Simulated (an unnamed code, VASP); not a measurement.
**One calculation of KBi6Os, two programs**

Contents of POSCAR:

```
KBi6Os
1.0
    6.3917594700      0.0000000000      0.0000000000
   -0.7988870800      6.3416349900      0.0000000000
   -0.7988870800     -0.9058343400      6.2766155200
Os Bi K
1 6 1
Direct
    0.0000000000      0.0000000000      0.0000000000
    0.7170000000      0.7890000000      0.1030000000
    0.1030000000      0.7170000000      0.7890000000
    0.7890000000      0.1030000000      0.7170000000
    0.2830000000      0.2110000000      0.8970000000
    0.8970000000      0.2830000000      0.2110000000
    0.2110000000      0.8970000000      0.2830000000
    0.5000000000      0.5000000000      0.5000000000
```

INCAR.step1

```
ALGO = Normal ; EDIFF = 1E-4
ENCUT = 520 ; GGA = PE
ISMEAR = -1 ; LASPH = True
LCHARG = False ; LREAL = False
LWAVE = True ; NBANDS = 64
NELM = 60 ; PREC = Accurate
SIGMA = 0.1
```

The input INCAR.step2:

```
ALGO = Normal ; EDIFF = 1E-6
ENCUT = 520 ; ISIF = 2
ISMEAR = -1 ; ISTART = 1
LASPH = True ; LCHARG = True
LELF = True ; LMIXTAU = True
LREAL = False ; LVHAR = True
LWAVE = False ; METAGGA = R2SCAN
NBANDS = 64 ; NELM = 60
PREC = Accurate ; SIGMA = 0.1
```

File KPOINTS:

```
k-points
0
Gamma
  3 3 3
```

Input for the unnamed code:

```yaml
crystal:
  lattice:
    - [6.39175947, 0.0, 0.0]
    - [-0.79888708, 6.34163499, 0.0]
    - [-0.79888708, -0.90583434, 6.27661552]
  atoms:
    - { symbol: Os, position: [0.0, 0.0, 0.0] }
    - { symbol: Bi, position: [0.717, 0.789, 0.103] }
    - { symbol: Bi, position: [0.103, 0.717, 0.789] }
    - { symbol: Bi, position: [0.789, 0.103, 0.717] }
    - { symbol: Bi, position: [0.283, 0.211, 0.897] }
    - { symbol: Bi, position: [0.897, 0.283, 0.211] }
    - { symbol: Bi, position: [0.211, 0.897, 0.283] }
    - { symbol: K, position: [0.5, 0.5, 0.5] }
  symmetry: { tolerance: 0.0003 }
kpoints:
  mp_grid: { grid: [3, 3, 3], shift: [0, 0, 0] }
magnetization:
  spin_polarized: false
scf:
  occupations: { method: fermi_dirac }
hamiltonian:
  pseudopotentials: { kind: paw }
  xc: r2scan
basis:
  ecutwfc: 500
output:
  forces: true
  stress: true
  eigenvalues: true
  write_density: true
  write_potential: true
  elf: true
  volumetric_format: npy
```

The cell was built by a generator and needn't be a form met in nature.

Alike in both runs: task single point; functional r2SCAN; k mesh 3 × 3 × 3; no spin polarisation.

|  | VASP | unnamed code |
| --- | --- | --- |
| version | VASP 6.6.1 | unnamed code |
| potentials or method | VASP PAW PBE potentials, release 64 (Os, Bi_d, K_sv) | PAW plane waves |
| plane-wave cutoff (eV) | 520 | 500 |
| occupations | fermi-dirac, width 0.1 eV | fermi-dirac |
| valence electrons in the cell | 107 | 115 |

```csv
,VASP,unnamed code,unnamed code less VASP
gap on the k mesh at the Fermi level (eV),none,none,-
pressure (GPa),24.3,23.4,-0.90
largest component of the traceless stress (GPa),2.24,2.18,-0.058
rms of the force components (eV/Å),4.432,4.269,-0.1626
```

Atom by atom the forces differ by 0.163 eV/Å (rms over components). A gap of «none» marks a metal or a gap that the smearing closes. The two sets of potentials don't hold the same shells in valence. The unnamed code warned: «structure_snapped_to_symmetry».

Caveats: so large a pressure means that the cell lies far from this level's equilibrium, or that cutoff or potentials fall short (VASP); the potentials were made for another functional, which shifts forces and pressure (VASP); spin-orbit coupling is left out, which moves the levels of the heavy elements.
